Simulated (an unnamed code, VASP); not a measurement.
## Si14C13 (Si_C): VASP beside the unnamed code

One calculation is typed for both programs; each brings its own data sets. How far apart do they land? Of the first pair: The cell is taken from a series of runs on this material, whose earlier steps may have relaxed, scaled, displaced or heated it; both programs get it as it stands.

Calculated with the unnamed code; plane waves, with VASP 6.6.1 beside it; r2SCAN.

## (1) The starting structure

The cell holds 54 atoms: 28 Si and 26 C. Its edges and angles: a = 9.242 Å, b = 9.242 Å, c = 9.242 Å, α = 60.0°, β = 60.0°, γ = 60.0°. It derives from SiC (SiC (F-43m)). Nearest the centre at fractional (0.417, 0.417, 0.417): Si15 at 0.01 Å, Si24 at 2.12 Å, Si18 at 2.13 Å, Si16 at 2.13 Å, Si14 at 2.15 Å, C49 at 3.12 Å, C47 at 3.13 Å, C43 at 3.13 Å. The cell carries charge −2.

Coordinates:

```
Si C
1.0
     0.00000    6.53484    6.53484
     6.53484    0.00000    6.53484
     6.53484    6.53484    0.00000
Si C
28 26
Cartesian
  6.5375 6.5326 13.0643
  8.7197 8.7147 13.0629
  10.8973 10.8923 13.0623
  2.1847 6.5312 8.7117
  4.3564 2.1825 2.1794
  6.5426 10.8912 8.7090
  4.3624 6.5306 10.8890
  6.5425 8.7122 10.8882
  8.7188 10.8910 10.8880
  6.5362 2.1797 8.7117
  2.1874 4.3515 2.1794
  10.8962 6.5376 8.7090
  2.1875 2.1825 4.3484
  4.2111 4.2061 4.2028
  5.4444 5.4394 5.4357
  6.6801 6.6751 4.2146
  4.3614 2.1772 6.5344
  6.6795 4.2179 6.6716
  8.7149 6.5383 6.5353
  6.5356 4.3574 10.8890
  8.7172 6.5375 10.8882
  4.3612 8.7138 4.3532
  2.1822 4.3564 6.5344
  4.2229 6.6745 6.6716
  6.5433 8.7099 6.5353
  4.3612 4.3563 8.7106
  6.5433 6.5383 8.7067
  8.7144 8.7095 8.7064
  1.0938 1.0889 1.0857
  3.2746 3.2697 1.0824
  5.4506 5.4456 1.0883
  3.2747 1.0854 3.2665
  5.4624 3.2305 3.2273
  7.6655 5.4414 3.2302
  5.4505 1.0914 5.4424
  7.6654 3.2334 5.4384
  9.8053 5.4469 5.4437
  1.0904 3.2697 3.2665
  3.2354 5.4574 3.2273
  5.4464 7.6605 3.2302
  3.2356 3.2306 5.4542
  7.6666 7.6616 5.4474
  5.4465 3.2334 7.6575
  7.6665 5.4503 7.6584
  9.8115 7.6227 7.6194
  1.0964 5.4455 5.4424
  3.2384 7.6605 5.4384
  5.4518 9.8003 5.4437
  3.2384 5.4415 7.6575
  5.4553 7.6615 7.6584
  7.6276 9.8065 7.6194
  5.4518 5.4468 9.7971
  7.6276 7.6226 9.8033
  9.8067 9.8018 9.7986
```

## (2) VASP: single point, r2SCAN, pair 1

A single point takes one fixed geometry, so differences don't come from the geometry; what else differs is listed under the comparison.

Lines of VASP's logs that name or quote its potential files are left out.

File INCAR:

```
SYSTEM = Si14C13
PREC = Accurate
ENCUT = 580
EDIFF = 1E-06
NELM = 120
ISMEAR = 0
SIGMA = 0.01
LREAL = Auto
ALGO = Normal
METAGGA = R2SCAN
LASPH = .TRUE.
NELECT = 218
NBANDS = 152
LORBIT = 11
LWAVE = .FALSE.
LCHARG = .FALSE.
ISIF = 2
ISYM = 0
GGA_COMPAT = .FALSE.
EFERMI = MIDGAP
LMIXTAU = .TRUE.
KPAR = 4
```

File POSCAR:

```
Si14C13
1.0
    0.0000000000      6.5348422423      6.5348422423
    6.5348422423      0.0000000000      6.5348422423
    6.5348422423      6.5348422423      0.0000000000
Si C
28 26
Direct
    0.9992063356      0.9999681489      0.0004460268
    0.9990983768      0.9998601901      0.3344821486
    0.9990512192      0.9998130326      0.6677494650
    0.9991214946      0.3339892637      0.0003249379
    0.0004147237      0.3330897541      0.3335595771
    0.9990750093      0.3336266460      0.6675643192
    0.9990484926      0.6672572470      0.0003009576
    0.9990980506      0.6670753022      0.3340921242
    0.9992840102      0.6668666690      0.6673277473
    0.3332274504      0.9998833078      0.0003249379
    0.3323279408      0.0011765370      0.3335595771
    0.3328648326      0.9998368226      0.6675643192
    0.3323279943      0.3330898077      0.0016520730
    0.3211882788      0.3219500922      0.3224599182
    0.4155243072      0.4162861205      0.4168520539
    0.3220884390      0.3228502524      0.6993756675
    0.3328512227      0.6670870780      0.0003227126
    0.3221200375      0.6988010172      0.3233307667
    0.3334967512      0.6665688809      0.6670380862
    0.6664954336      0.9998103059      0.0003009576
    0.6663134889      0.9998598639      0.3340921242
    0.6661048556      0.0000458235      0.6673277473
    0.6663252646      0.3336130360      0.0003227126
    0.6980392038      0.3228818509      0.3233307667
    0.6658070676      0.3342585645      0.6670380862
    0.6660944995      0.6668563128      0.0005259266
    0.6657962375      0.6665580509      0.3347327726
    0.6657677854      0.6665295988      0.6670056092
    0.0826906562      0.0834524695      0.0839347530
    0.0824329851      0.0831947985      0.4179093641
    0.0828889227      0.0836507361      0.7504263927
    0.0824278566      0.4174348822      0.0836733279
    0.0761593277      0.4177006198      0.4181854590
    0.0769821912      0.4173255604      0.7556985785
    0.0828876752      0.7499399049      0.0841296630
    0.0770013660      0.7552167852      0.4177951299
    0.0830349519      0.7499886386      0.7504751418
    0.4166730688      0.0831896699      0.0836733279
    0.4169388064      0.0769211411      0.4181854590
    0.4165637470      0.0777440045      0.7556985785
    0.4169391999      0.4177010132      0.0774226175
    0.4164141424      0.4171759557      0.7560159935
    0.4165622230      0.7552275118      0.0782311500
    0.4163987488      0.7555283148      0.4176440263
    0.4155063414      0.7504515516      0.7509572410
    0.7491780915      0.0836494886      0.0841296630
    0.7544549718      0.0777631793      0.4177951299
    0.7492268253      0.0837967652      0.7504751418
    0.7544656984      0.4173240363      0.0782311500
    0.7547665015      0.4171605621      0.4176440263
    0.7496897382      0.4162681547      0.7509572410
    0.7492254404      0.7499872538      0.0842811135
    0.7497001751      0.7504619885      0.4167512730
    0.7493417708      0.7501035842      0.7505805792
```

File KPOINTS:

```
Points of the shifted mesh
8
Reciprocal
 0.2500000000  0.2500000000  0.2500000000 1
 0.2500000000  0.2500000000  0.7500000000 1
 0.2500000000  0.7500000000  0.2500000000 1
 0.2500000000  0.7500000000  0.7500000000 1
 0.7500000000  0.2500000000  0.2500000000 1
 0.7500000000  0.2500000000  0.7500000000 1
 0.7500000000  0.7500000000  0.2500000000 1
 0.7500000000  0.7500000000  0.7500000000 1
```

The projector-augmented-wave data sets are Si and C (PBE family, release 64).

Started as:

```
mpirun -np 8 vasp_std
```

Numbers of over 12 decimals in the logs are rounded to 6 here.

What it wrote:

```text
[banner, memory and clock lines left out]
running    8 mpi-ranks, on    1 nodes
[...]
|                                                                             |
|           W    W    AA    RRRRR   N    N  II  N    N   GGGG   !!!           |
|           W    W   A  A   R    R  NN   N  II  NN   N  G    G  !!!           |
|           W    W  A    A  R    R  N N  N  II  N N  N  G       !!!           |
|           W WW W  AAAAAA  RRRRR   N  N N  II  N  N N  G  GGG   !            |
|           WW  WW  A    A  R   R   N   NN  II  N   NN  G    G                |
|           W    W  A    A  R    R  N    N  II  N    N   GGGG   !!!           |
|                                                                             |
|     For optimal performance we recommend to set                             |
|       NCORE = 2 up to number-of-cores-per-socket                            |
|     NCORE specifies how many cores store one orbital (NPAR=cpu/NCORE).      |
|     This setting can greatly improve the performance of VASP for DFT.       |
[...]
DAV:   5    -0.576083061355E+03   -0.37711E-01   -0.37670E-01  3000   0.139E+00BRMIX: very serious problems
 the old and the new charge density differ
 old charge density:   216.00000 new  218.00000
BRMIX: very serious problems
 the old and the new charge density differ
 old charge density:   216.00000 new  218.00000
BRMIX: very serious problems
 the old and the new charge density differ
 old charge density:   216.00000 new  218.00000
BRMIX: very serious problems
 the old and the new charge density differ
 old charge density:   216.00000 new  218.00000
    0.484E+01
DAV:   6    -0.514655547326E+03    0.61428E+02   -0.14276E+02  2744   0.230E+01    0.282E+01
DAV:   7    -0.487902237064E+03    0.26753E+02   -0.10849E+01  2792   0.811E+00    0.113E+01
DAV:   8    -0.491392392568E+03   -0.34902E+01   -0.13004E+01  2816   0.865E+00    0.595E+00
DAV:   9    -0.493801137149E+03   -0.24087E+01   -0.32199E+00  2744   0.512E+00    0.210E+00
[...]
DAV:  24    -0.495093416856E+03   -0.18665E-05   -0.19362E-06  1984   0.461E-03    0.976E-03
DAV:  25    -0.495093418494E+03   -0.16378E-05   -0.14778E-06  1520   0.339E-03    0.198E-03
DAV:  26    -0.495093418918E+03   -0.42462E-06   -0.37900E-07  1456   0.172E-03
   1 F= -.49509342E+03 E0= -.49509342E+03  d E =-.341964E-31
```

Hardware: 8 MPI ranks of AMD EPYC 9R45 (Zen 5), shared host.

OUTCAR, selected parts (step 2):

```text
  Total       44.4697062     44.4802071     44.4817356     -1.9795783     -1.9955782     -1.9864718
  in kB      127.6554979    127.6856419    127.6900297     -5.6826114     -5.7285408     -5.7023998
  external PRESSURE =     127.6770565 kB  Pullay stress =       0.0000000 kB

 POSITION                                       TOTAL-FORCE (eV/Angst)
 -----------------------------------------------------------------------------------
      6.53755      6.53257     13.06429         0.000013     -0.005056     -0.007105
      8.71972      8.71474     13.06288         0.000133     -0.001092     -0.005100
     10.89726     10.89228     13.06226         0.004704      0.003555     -0.000891
      2.18469      6.53122      8.71167         0.003880     -0.006893     -0.003695
      4.35645      2.18247      2.17940         0.005216      0.000075     -0.000414
      6.54263     10.89123      8.70900        -0.001100      0.002284     -0.002887
      4.36239      6.53059     10.88905         0.005454     -0.002483      0.006068
      6.54247      8.71219     10.88818         0.001642     -0.003328      0.000195
      8.71875     10.89104     10.88803        -0.000901      0.000896     -0.000337
      6.53620      2.17971      8.71167        -0.007107      0.002028     -0.003748
      2.18745      4.35147      2.17940        -0.000006      0.007305     -0.001276
     10.89620      6.53765      8.70900         0.002297      0.000853     -0.001971
      2.18749      2.18251      4.34840         0.001985      0.000872      0.006139
      4.21112      4.20614      4.20281         0.020512      0.020405      0.021508
[...]
-----------------------------------------------------------------------------------
    total drift:                                0.006018     -0.009143     -0.007993

  FREE ENERGIE OF THE ION-ELECTRON SYSTEM (eV)
  ---------------------------------------------------
  free  energy   TOTEN  =      -495.0934189182 eV

  energy  without entropy=     -495.0934189182  energy(sigma->0) =     -495.09341892

[... 1 further part left out ...]
```

The cell is charged against a uniform background.

The run ends at a pressure of 12.77 GPa, with forces up to 0.036 eV/Å.

## (3) the unnamed code: single point, r2SCAN, pair 1

The unnamed code runs on its default PAW (the set named soft_2) files.

The same cell, functional and mesh now go to the unnamed code.

File input.yaml:

```yaml
crystal:
  checkpoint: "../qm2.relax.run"
  host: checkpoint
total_charge: -2
basis:
  ecutwfc: 500
  xc_grid: 2
hamiltonian:
  xc: r2scan
kpoints:
  mp_grid: { grid: [2, 2, 2], shift: [0.5, 0.5, 0.5] }
scf:
  occupations: { method: fixed }
  max_iter: 100
output:
  forces: true
  eigenvalues: true
  charged_corrections:
    epsilon: 7.01
    static_epsilon: 10.34
    defect_position: [0.416667, 0.416667, 0.416667]
  eigenstates: { localisation: true }
  populations: true
  band_densities: [{ bands: [v1, v1] }, { bands: [c1, c1] }]
  write_density: true
  write_potential: true
  volumetric_format: npy
checkpoint:
  read: "../qm2.relax.run"
  write: "../qm2.point.run"
  compress: false
  write_wavefunctions: false
  write_every: 100000
```

Started as:

```
dft run input.yaml --threads 4 --pin off --max-ram 7536MiB --backend cpu --events-out ev --progress --plain --runs-dir out
```

What it wrote:

```text
Warning: at least one further symmetry operation maps every atom of the structure, as the run holds it, onto an atom to within 4.54e-5 (fractional), and is not used: no operation is sought that the atoms, as the run holds them, miss by more than 2.00e-5, twice crystal.symmetry.tolerance (1.0e-5). The run uses 1 unitary operations. The run imposes no operation that its atoms and lattice do not hold. Figures that only  [...]
crystal.checkpoint: the structure is that of <dir>, a `relax` run, at its step 7: its result, under r2scan at a charge of -2 e; 54 atoms read, 0 with a starting moment; crystal.structure_sha256 for this input is
Engine: dft, aarch64-unknown-linux-gnu
Pseudopotentials: kind: paw
Pseudopotential: Si, paw, valence charge 4, recommended cutoff 500 eV (meta_gga), Si.paw
Pseudopotential: C, paw, valence charge 4, recommended cutoff 500 eV (meta_gga), C.paw
Functional definition: r2SCAN
  parameter k0 = 0.174
  parameter k1 = 0.065
  parameter a1 = 4.9479
  exchange = r2scan_x(k0 = k0, k1 = k1, a1 = a1)
  correlation = r2scan_c
Crystal: 54 atoms, lattice volume = 558.130 Å³
Basis set: ecut = 500 eV, 14163 PW (Γ), exchange–correlation on 144×144×144 points (8 copies of the dense FFT grid, shifted against one another)
Bands: 163, of which v1, the nominal top of the filled ones, is band 109 counted from 1 (108 counted from 0)
Symmetry: 1 space group operations
Space group: P1 (ITA 1), of the structure as read, at distance tolerance 8.2e-5 Å
k-points: 4 of 8 (time reversal used)
Non-local potential: Si, projectors of the file, l = 0: 2, l = 1: 2, l = 2: 2
Non-local potential: C, projectors of the file, l = 0: 2, l = 1: 2, l = 2: 1
PAW form: soft (Blöchl's): semilocal exchange-correlation on the pseudo side does not see the compensation charge
PAW frozen core: Si, regenerated for the run's functional (the file was generated under x = pbe(κ = 0.804, μ = 0.219515), c = pbe(β = 0.066725))
PAW frozen core: C, regenerated for the run's functional (the file was generated under x = pbe(κ = 0.804, μ = 0.219515), c = pbe(β = 0.066725))
PAW one-centre angular grid: Si, 302 points (default); XC on 160 Gauss nodes
PAW one-centre angular grid: C, 302 points (default); XC on 239 of its mesh's 2573 points in the sphere
Initial density: read from a saved state, or passed on in memory by an earlier SCF of this step, an earlier step, the calling program or the single point that the run made first
Initial wavefunctions: those read from a saved state, or passed on in memory by an earlier step or the calling program
Functional: x = r2scan, c = r2scan; τ floored in thin density (d = 2e-4 eV/Å³)
SCF iter   1: F=—  HF=-24425.096141 eV  |F-HF|=—  |Δ(HF+E_count)|=         —  Δρ=1.29e-6  dr2=9.92e-9  dr2_τ=2.07e-10  ethr=1.44e-11  ⟨swp⟩=3.0  Hψ=1527  notcnv=0
preconditioner: auto → Resta (q_TF=auto, 2.333 Å⁻¹)  ε∞=4.3  [insulator: Δε(μ)=0.162 eV  Ē_g=12.712 eV  n_scr=112 (ndim 8)  ℏωp=23.2 eV  f_vac=0.000  ε∞_Penn≈4.3]
SCF iter   2: F=-24425.096141 eV  HF=-24425.096141 eV  |F-HF|=3.11e-9  |Δ(HF+E_count)|=   4.57e-9  Δρ=8.53e-7  dr2=4.23e-9  dr2_τ=3.64e-11  ethr=4.55e-12  ⟨swp⟩=7.0  Hψ=3079  notcnv=0
SCF 1 converged in 2 iterations: F = -24425.096141 eV  dr2 = 4.23e-9
  greatest PAW one-centre occupation: 0.712 electrons in one spin orbital (limit 2), on the Si atom at site 27 (counted from 0), in its partial waves of l = 0
SCF converged after 2 iterations
Free energy (F): -24425.096141 eV
Harris-Foulkes:  -24425.096141 eV  (|F-HF|=3.11e-9)
Internal energy: -24425.096141 eV  (E = F + TS)
E sigma→0 (E₀):  -24425.096141 eV
Fermi energy:    12.084515 eV
--- Per-component energies (eV) ---
  E_band       = 737.783080
  E_kinetic    = 3684.811618
  E_local      = -2740.992357  (includes V_loc(G=0)·N_el)
  E_nonlocal   = 1378.001507
  E_hartree    = 871.288802
  E_xc         = -2771.579243
  E_vxc        = -3231.870046  (∫ρ·V_xc dr)
  E_paw        = -17170.628644  (= ΣΔE_a)
  E_vpaw       = -246.411329  (= ΣTr[D̂ρ^β])
  E_aug_tail   = 0.000224  (compensation charges beyond the density's cutoff)
  E_vtau       = 151.665885  (kinetic-family band-sum trace: ∫τ·v_τ [+ j·A + Jᵃ·Aᵃ] dr)
  E_ewald      = -7673.213807
  E_core_change = -2.784241  (= ΣΔE_core)
  E_smearing   = -0.000000  (= −TS)
  E_closure    = -0.000000  (closes the sum)
  E_deformation_potential = -36.644576  (in the stress; not in F)
[...]
atom  47  Si     0.00059063     0.00041701     0.00035440
  atom  48  C     -0.00167858    -0.00045996     0.00133106
  atom  49  Si     0.00061989     0.00147674     0.00015833
  atom  50  C      0.00000045     0.00024589     0.00055624
  atom  51  Si     0.00235506     0.00166062     0.00100049
  atom  52  C     -0.00013186    -0.00177558     0.00002484
  atom  53  Si     0.00004612    -0.00059609    -0.00056554
  atom  54  C      0.00114428    -0.00169443    -0.00029384
  max |Σ_I F_I| component: 3.19e-3 eV/Å
--- Charged-cell corrections in eV (Makov–Payne, q = -2.000 e, ε = 7.010 of the electrons, 10.340 with the ions) ---
  F (periodic)     = -24425.096141  (uncorrected; the corrections below are reported, never added to it)
  E_corr1          = +1.441202  (monopole, q²α_M/2εL)
  F Makov-Payne    = n/a  (the rows are of the electrons' constant alone; dft place-levels tells what screens the charge)
  no potential alignment in this run, which stands beside a crystal: run the host's input off dft write-host-input, and read the two finished runs by dft place-levels (neither reads a slab, a wire or a sheet, whose cell leaves a vacuum)
--- Band table (eV) ---
  k-point 0: bands = [... 105 lower, 9.6069, 10.1050, 10.1054, 12.0845, 12.2465, 12.2471, 12.9330, 13.0026, ... 50 higher]
  k-point 1: bands = [... 105 lower, 9.0993, 9.7535, 9.9238, 11.5887, 12.8012, 12.9059, 13.3152, 13.4170, ... 50 higher]
  k-point 2: bands = [... 105 lower, 9.0993, 9.7535, 9.9235, 11.5887, 12.8015, 12.9056, 13.3154, 13.4167, ... 50 higher]
  k-point 3: bands = [... 105 lower, 9.0991, 9.7535, 9.9239, 11.5887, 12.8016, 12.9054, 13.3156, 13.4166, ... 50 higher]
--- Löwdin populations: 54 sites ---
  site symbol       q [e]
     0     Si      2.9382
     1      C      5.0527
     2     Si      2.9233
     3      C      5.0463
     4     Si      2.9372
     5      C      5.0444
     6     Si      2.9233
     7      C      5.0464
     8     Si      2.9291
     9      C      5.0479
    10     Si      2.9234
    11      C      5.0440
    12     Si      2.9371
    13      C      5.0444
    14     Si      2.9234
    15      C      5.0440
    16     Si      2.9247
    17      C      5.0437
    18     Si      2.9233
    19      C      5.0464
    20     Si      2.9291
    21      C      5.0478
    22     Si      2.9234
    23      C      5.0440
[...]
46     Si      2.9255
    47      C      5.0412
    48     Si      2.9247
    49      C      5.0437
    50     Si      2.9255
    51      C      5.0412
    52     Si      2.9357
    53      C      5.0457
  spilling = 0.011787 (of n_electrons = 218.000000)
--- Band densities, each state counted as filled ---
  window                                       electrons  max residual (eV)  cut levels
  bands: [v1, v1]                               2.000000             1.2e-9           0
  bands: [c1, c1]                               2.000000             2.2e-5           1
```

The job ended after 25 s (4 threads of Arm Neoverse V1, shared host; peak memory 2.4 GiB).

## (4) Differences

Known differences besides the potentials themselves: VASP keeps PBE cores, the unnamed code makes them for the functional; fixed occupations in the unnamed code, narrow Gaussian smearing in VASP; the cutoff is 500 eV in the unnamed code and 580 eV in VASP (PREC = Accurate, projectors in real space). Total energies have different zeros and are not compared.

Compared:

```tsv
quantity	unnamed code	VASP	difference
gap on the k mesh (eV)	0.162	0.163	-0.001
```

The largest component of a force difference here is 21 meV/Å. A gap on the mesh is an upper bound, since the band edges may lie between its points. The cell carries a charge of -2 e against a uniform background, so its pressure also hangs on how the neutralising background is counted, and in a defect's cell a gap may be the spacing between its levels.

(Continued in part 2 of 2.)

[Lines on the potential files, build, host, timing and source positions are cut from VASP's logs without a mark.]

[Logs are printed without paths, hosts, clocks, repeated set-up lines and the standing remarks that a program may print on its own settings, such as how far it seeks lower states.]

[Hosts, paths, dates, database ids (printed as entryN), source tags and the programs' standing remarks are cut or masked in the printed files.]

[VASP runs that did not converge can be left out without a line of their own.]
